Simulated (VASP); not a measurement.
# LiMgPH (a cell with a defect) in VASP: single point with r2SCAN

Aim: the single point of LiMgPH (a cell with a defect) with r2SCAN.

Program: VASP 6.6.1. These are calculated values, not measurements. Logs are shortened: lines on timing, memory, paths and dates and some standing lists are left out, and cuts for length are marked.

**1. The crystal as given**

The cell holds a defect, 4 atoms: a = 4.405 Å, b = 4.404 Å, c = 4.383 Å, α = 59.45°, β = 59.88°, γ = 58.59°.

The cell was built by a generator and needn't be a form met in nature.

**2. Single point, r2SCAN**

POSCAR

```
LiMgPH
1.0
    0.0319280000      3.0801440000      3.1483610000
    3.0901630000      0.0424140000      3.1378750000
    3.1092050000      3.0886990000      0.0233730000
Li Mg P H
1 1 1 1
Direct
    0.7246580000      0.7308950000      0.7541240000
    0.2309400000      0.2561830000      0.2504220000
    0.9955310000      0.9870530000      0.9994510000
    0.4704780000      0.5262850000      0.5716120000
```

INCAR.step1

```
SYSTEM = LiMgPH
PREC     = Accurate       ! precision mode
ENCUT    = 520            ! plane-wave cutoff, eV
ISMEAR   = -5             ! smearing method
SIGMA    = 0.0147         ! smearing width, eV
LREAL    = .FALSE.        ! projectors in reciprocal space
LASPH    = .TRUE.         ! aspherical terms in the spheres
NELM     = 60             ! most SCF steps
NBANDS   = 14             ! bands
GGA      = PE             ! functional
ALGO     = Normal         ! electronic algorithm
EDIFF    = 1E-4           ! SCF threshold, eV
LWAVE    = .TRUE.         ! write WAVECAR
LCHARG   = .FALSE.        ! write CHGCAR
```

INCAR.step2

```
SYSTEM = LiMgPH
PREC     = Accurate       ! precision mode
ENCUT    = 520            ! plane-wave cutoff, eV
EDIFF    = 1E-6           ! SCF threshold, eV
ISMEAR   = 0              ! smearing method
SIGMA    = 0.0147         ! smearing width, eV
LREAL    = .FALSE.        ! projectors in reciprocal space
LASPH    = .TRUE.         ! aspherical terms in the spheres
NELM     = 60             ! most SCF steps
ALGO     = Normal         ! electronic algorithm
ISIF     = 2              ! what is computed and relaxed
LWAVE    = .FALSE.        ! write WAVECAR
LCHARG   = .FALSE.        ! write CHGCAR
METAGGA  = R2SCAN         ! meta-GGA
LMIXTAU  = .TRUE.       
LORBIT   = 11             ! projections on sites
NBANDS   = 14             ! bands
ISTART   = 1
```

KPOINTS

```
Automatic mesh
0
Gamma
  5 5 5
  0 0.5 0
```

Potentials or basis: VASP PAW PBE potentials, release 64 (Li_sv, Mg, P, H).

Started as:

```sh
$ cat potpaw_PBE.64/Li_sv/POTCAR potpaw_PBE.64/Mg/POTCAR potpaw_PBE.64/P/POTCAR potpaw_PBE.64/H/POTCAR > POTCAR
$ cp INCAR.step1 INCAR
$ mpirun -np 1 vasp_std > vasp.out
$ cp INCAR.step2 INCAR
$ mpirun -np 1 vasp_std > vasp.out
```

OUTCAR:

```text
SYSTEM = LiMgPH
   PREC = Accurate
   ENCUT = 520
   EDIFF = 1E-6
   ISMEAR = 0
   LREAL = .FALSE.
   LASPH = .TRUE.
   NELM = 60
   ISIF = 2
   METAGGA = R2SCAN
   LORBIT = 11
   ISTART = 1

 ion  position               nearest neighbor table
   1  0.725  0.731  0.754-   3 2.60   3 2.64   3 2.70   2 3.02   2 3.03   2 3.06   2 3.08
   2  0.231  0.256  0.250-   3 2.59   3 2.68   3 2.72   3 2.73   1 3.02   1 3.03   1 3.06   1 3.08

   3  0.996  0.987  0.999-   2 2.59   1 2.60   1 2.64   2 2.68   1 2.70   2 2.72   2 2.73
   4  0.470  0.526  0.572-

  LATTYP: Found a triclinic cell.
 ALAT       =     4.3858017423
 B/A-ratio  =     0.9828386194
 C/A-ratio  =     0.9992850833
 COS(alpha) =     0.0066590760
 COS(beta)  =     0.4953445817
 COS(gamma) =     0.4981613686

  Lattice vectors:

 A1 = (  -3.0772770000,  -0.0085550000,   3.1249880000)
 A2 = (  -3.0582350000,   3.0377300000,   0.0104860000)
 A3 = (  -3.1092050000,  -3.0886990000,  -0.0233730000)

Analysis of symmetry for initial positions (statically):
=====================================================================
 Subroutine PRICEL returns:
 Original cell was already a primitive cell.

 Routine SETGRP: Setting up the symmetry group for a
 triclinic supercell.

 Subroutine GETGRP returns: Found  1 space group operations
 (whereof  1 operations were pure point group operations)
 out of a pool of  2 trial point group operations.

The static configuration has the point symmetry C_1 .

Analysis of symmetry for dynamics (positions and initial velocities):
=====================================================================
 Subroutine PRICEL returns:
 Original cell was already a primitive cell.

 Routine SETGRP: Setting up the symmetry group for a
 triclinic supercell.

 Subroutine GETGRP returns: Found  1 space group operations
 (whereof  1 operations were pure point group operations)
 out of a pool of  2 trial point group operations.

The dynamic configuration has the point symmetry C_1 .

 Subroutine INISYM returns: Found  1 space group operations
 (whereof  1 operations are pure point group operations),
 and found     1 'primitive' translations

----------------------------------------------------------------------------------------

                                     Primitive cell

  volume of cell :      59.1535

  direct lattice vectors                    reciprocal lattice vectors
     0.031928000  3.080144000  3.148361000    -0.163827260  0.163710788  0.159123390
     3.090163000  0.042414000  3.137875000     0.163174505 -0.165470332  0.160230232
     3.109205000  3.088699000  0.023373000     0.161132784  0.162775803 -0.160882935

  length of vectors
     4.404597989  4.404221365  4.382666259     0.280999727  0.282276597  0.279898294

  position of ions in fractional coordinates (direct lattice)
     0.724658000  0.730895000  0.754124000
     0.230940000  0.256183000  0.250422000
     0.995531000  0.987053000  0.999451000
     0.470478000  0.526285000  0.571612000

  ion indices of the primitive-cell ions
   primitive index   ion index
                 1           1
                 2           2
                 3           3
                 4           4

----------------------------------------------------------------------------------------

 KPOINTS: Automatic mesh

Automatic generation of k-mesh.
 Grid dimensions read from file:
 generate k-points for:    5    5    5

 Generating k-lattice:

  Cartesian coordinates                     Fractional coordinates (reciprocal lattice)
    -0.032765452  0.032742158  0.031824678     0.200000000 -0.000000000 -0.000000000
     0.032634901 -0.033094066  0.032046046     0.000000000  0.200000000  0.000000000
     0.032226557  0.032555161 -0.032176587     0.000000000  0.000000000  0.200000000

  Length of vectors
     0.056199945  0.056455319  0.055979659

  Shift w.r.t. Gamma in fractional coordinates (k-lattice)
     0.000000000  0.500000000  0.000000000

 Subroutine IBZKPT returns following result:
 ===========================================

 Found     63 irreducible k-points:

 Following reciprocal coordinates:
            Coordinates               Weight
  0.000000  0.100000 -0.000000      2.000000
  0.200000  0.100000 -0.000000      2.000000
  0.400000  0.100000 -0.000000      2.000000
 -0.400000  0.100000  0.000000      2.000000
 -0.200000  0.100000 -0.000000      2.000000
  0.000000  0.300000 -0.000000      2.000000
[... 16 lines left out ...]
 -0.200000  0.300000  0.200000      2.000000
  0.000000  0.500000  0.200000      2.000000
 [... further k-points ...]
   k-points           NKPTS =     63   k-points in BZ     NKDIM =     63   number of bands    NBANDS=     14
   number of dos      NEDOS =    301   number of ions     NIONS =      4
   total plane-waves  NPLWV =  46656
   dimension x,y,z NGX =    36 NGY =   36 NGZ =   36
   dimension x,y,z NGXF=    72 NGYF=   72 NGZF=   72
   ions per type =               1   1   1   1
   NGX,Y,Z   is equivalent  to a cutoff of  13.59, 13.59, 13.66 a.u.
   NGXF,Y,Z  is equivalent  to a cutoff of  27.18, 27.18, 27.31 a.u.
 SYSTEM =  LiMgPH
   PREC   = accura    normal or accurate (medium, high low for compatibility)
   ISTART =      1    job   : 0-new  1-cont  2-samecut
   ICHARG =      0    charge: 1-file 2-atom 10-const
   ISPIN  =      1    spin polarized calculation?
   LNONCOLLINEAR =      F non collinear calculations
   LSORBIT =      F    spin-orbit coupling
   LASPH  =      T    aspherical Exc in radial PAW
   ENCUT  =  520.0 eV  38.22 Ry    6.18 a.u.   8.19  8.19  8.15*2*pi/ulx,y,z
   NELM   =     60;   NELMIN=  2; NELMDL=  0     # of ELM steps
   EDIFF  = 0.1E-05   stopping-criterion for ELM
   LREAL  =      F    real-space projection
   EDIFFG = 0.1E-04   stopping-criterion for IOM
   NSW    =      0    number of steps for IOM
   IBRION =     -1    ionic relax: 0-MD 1-quasi-New 2-CG
   NFREE  =      0    steps in history (QN), initial steepest desc. (CG)
   ISIF   =      2    stress and relaxation
   ISYM   =      2    0-nonsym 1-usesym 2-fastsym
   POTIM  = 0.5000    time-step for ionic-motion
   TEBEG  =    0.0;   TEEND  =   0.0 temperature during run
   PSTRESS=    0.0 pullay stress
   NELECT =      11.0000    total number of electrons
   NUPDOWN=      -1.0000    fix difference up-down
   EMIN   =  10.00;   EMAX   =-10.00  energy-range for DOS
   EFERMI =   0.00;   METHOD = LEGACY
   ISMEAR =     0;   SIGMA  =   0.01  broadening in eV -4-tet -1-fermi 0-gaus
   EFERMI_NEDOS =   21; number of points for ismear=-14 and -15
   IALGO  =     38    algorithm
   IMIX   =      4    mixing-type and parameters
     AMIX     =   0.40;   BMIX     =  1.00
     AMIX_MAG =   1.60;   BMIX_MAG =  1.00
  volume/ion in A,a.u.               =      14.79        99.80
  Fermi-wavevector in a.u.,A,eV,Ry     =   0.934427  1.765812 11.879986  0.873154
  Thomas-Fermi vector in A             =   2.061231
   LORBIT       =     11    0 simple, 1 ext, 2 COOP (PROOUT), +10 PAW based schemes
   METAGGA = R2SCAN    functional components
   LHFCALC =     F    Hartree Fock is set to
   AEXX    =    0.0000 exact exchange contribution
   IVDW    =     0    specifies the selected vdW correction
   LEPSILON=     F    determine dielectric tensor
   LRPA    =     F    only Hartree local field effects (RPA)
 non-spin polarized calculation
 Gauss-broadening in eV      SIGMA  =   0.01
  energy-cutoff  :      520.00
  volume of cell :       59.15
 maximum number of plane-waves:      1607
 NGX is ok and might be reduce to    36
   NGX = 17   NGY = 17   NGZ = 17

 number of electron      11.0000001 magnetization

 Free energy of the ion-electron system (eV)
  ---------------------------------------------------
  ext. energy  EPLUGINS =         0.00000000
  ---------------------------------------------------
  free energy    TOTEN  =       -19.64795247 eV

  energy without entropy =      -19.64782977  energy(sigma->0) =      -19.64789112

 E-fermi :   2.6470     XC(G=0):  -9.3070

 val. band max:        2.6246978522   @ k =  -0.2000   0.1000   0.4000
 cond. band min:       2.6535134867   @ k =  -0.2000  -0.1000   0.2000
 fundamental gap:      0.0288156345
 Fermi energy:         2.6470061555

 k-point     1 :       0.0000    0.1000   -0.0000
  band No.  band energies     occupation
      1     -44.7714      2.00000
      2      -8.0029      2.00000
      3       0.0902      2.00000
      4       1.8391      2.00000
      5       1.9807      2.00000
      6       2.3914      2.00000
      7       6.8522      0.00000
      8       6.9323      0.00000
      9       7.1003      0.00000
     10       8.7831      0.00000
     11       9.6713      0.00000
     12      10.3309      0.00000
     13      11.8133      0.00000
     14      12.4793      0.00000

 k-point     2 :       0.2000    0.1000   -0.0000
  band No.  band energies     occupation
      1     -44.7713      2.00000
      2      -7.8413      2.00000
      3      -0.5302      2.00000
      4       1.5363      2.00000
      5       1.6328      2.00000
      6       2.6973      0.00000
      7       6.6541      0.00000
      8       7.2560      0.00000
      9       7.5262      0.00000
     10       8.5299      0.00000
     11       9.6412      0.00000
     12      10.7700      0.00000
     13      12.3897      0.00000
     14      13.5845      0.00000
[... 343 lines left out ...]
      1     -44.7712      2.00000
      2      -7.0910      2.00000
      3      -2.0200      2.00000
      4       0.3544      2.00000
      5       0.7311      2.00000
      6       2.2529      2.00000
      7       6.8236      0.00000
      8       7.9067      0.00000
      9       8.8066      0.00000
     10       9.5925      0.00000
     11      11.7829      0.00000
     12      12.9725      0.00000
     13      13.9610      0.00000
     14      14.4055      0.00000

 k-point    24 :       0.0000    0.5000    0.2000
  band No.  band energies     occupation
      1     -44.7712      2.00000
      2      -7.0501      2.00000
      3      -2.2996      2.00000
      4       0.3537      2.00000
      5       1.0907      2.00000
      6       2.4523      2.00000
      7       6.6076      0.00000
      8       7.8764      0.00000
      9       8.0995      0.00000
     10       9.6765      0.00000
     11      12.1973      0.00000
     12      13.1370      0.00000
     13      13.4324      0.00000
     14      13.8823      0.00000

 [... further k-points ...]
[... 5 lines left out ...]
  --------------------------------------------------------------------------------------
  -------------------------------------------------------------------------------------
  Total       -2.4125051     -1.8411191     -1.3845296      0.0084905      0.0458731     -0.1787981
  in kB      -65.3428672    -49.8668380    -37.5000788      0.2299669      1.2424766     -4.8427595
  external PRESSURE =     -50.9032614 kB  Pullay stress =       0.0000000 kB

 VOLUME and BASIS-vectors are now :
 -----------------------------------------------------------------------------
  energy-cutoff  :      520.00
  volume of cell :       59.15
      direct lattice vectors                 reciprocal lattice vectors
     0.031928000  3.080144000  3.148361000    -0.163827260  0.163710788  0.159123390
     3.090163000  0.042414000  3.137875000     0.163174505 -0.165470332  0.160230232
     3.109205000  3.088699000  0.023373000     0.161132784  0.162775803 -0.160882935

 POSITION                                       TOTAL-FORCE (eV/Angst)
 -----------------------------------------------------------------------------------
      4.62645      4.59231      4.59257        -0.011446      0.015294      0.128954
      1.57763      1.49567      1.53681        -0.314420      0.040210     -0.167080
      6.18944      6.19525      6.25490         0.271263     -0.064517      0.028567
      3.41859      3.23700      3.14601         0.054603      0.009013      0.009559
 -----------------------------------------------------------------------------------
    total drift:                                0.014315      0.008912      0.005443

  FREE ENERGIE OF THE ION-ELECTRON SYSTEM (eV)
  ---------------------------------------------------
  free  energy   TOTEN  =       -19.6479524695 eV

  energy  without entropy=      -19.6478297671  energy(sigma->0) =      -19.64789112

 total charge

# of ion       s       p       d       tot
------------------------------------------
    1        2.011   0.015   0.000   2.026
    2        0.145   0.123   0.028   0.295
    3        1.025   1.501   0.000   2.526
    4        0.419   0.004   0.000   0.423
--------------------------------------------------
tot          3.599   1.644   0.028   5.271
```

Wall time 8.4 min (1 thread of AMD EPYC, shared host); peak memory 0.22 GiB.

What came out:

| Item | Value |
| --- | --- |
| Free energy | -19.6480 eV |
| Largest force | 0.358 eV/Å |
| Band gap on the k mesh | none (metal or under the smearing width) |
| Valence electrons inside the program's atomic spheres | Li 2.03; Mg 0.29; P 2.53; H 0.42 |

Forces on the atoms (eV/Å):
```
Li  -0.011  0.015  0.129
Mg  -0.314  0.040 -0.167
P    0.271 -0.065  0.029
H    0.055  0.009  0.010
```

Caveat: the cutoff is under 1.25 times the usual one of these potentials, so pressure, stress and relaxed cells hold a basis-set (Pulay) error; the PAW data sets were made with another functional, which shifts forces and pressure a little; tetrahedron occupations give inexact forces and stress in metals.
